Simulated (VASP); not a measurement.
# BeI2 (space group Ibam): computed properties

These are r2SCAN meta-GGA, VASP's PBE PAW potentials (set 64) (plane waves; VASP) values and carry that method's errors.

For BeI2, the space group is Ibam (72). The cell comes out as a = 6.267 Å, b = 11.607 Å, c = 6.087 Å, α = β = γ = 90.00° and the volume per atom is 36.90 Å³/atom. The band gap (over mesh and band path) comes out as 4.40 eV and the smallest direct gap (over mesh and band path) is 4.66 eV. The density comes out as 3.94 g/cm³.

```
BeI2
1.0
   -3.13344     5.80334     3.04364
    3.13344    -5.80334     3.04364
    3.13344     5.80334    -3.04364
Be I
2 4
Direct
  0.25000   0.25000   0.00000
  0.75000   0.75000   0.00000
  0.61540   0.28689   0.90228
  0.38460   0.71311   0.09772
  0.88460   0.78689   0.67149
  0.11540   0.21311   0.32851
```

The path is coarsely sampled, so an indirect gap can come out somewhat too large. Unless said otherwise, spin-orbit coupling is left out, though it shifts the bands of the heavy elements here.

The structure comes from a computed database's BeI2 entry (Ibam), a phase known from measurement. It was relaxed first. Symmetry was kept, so distortions that lower it aren't found.
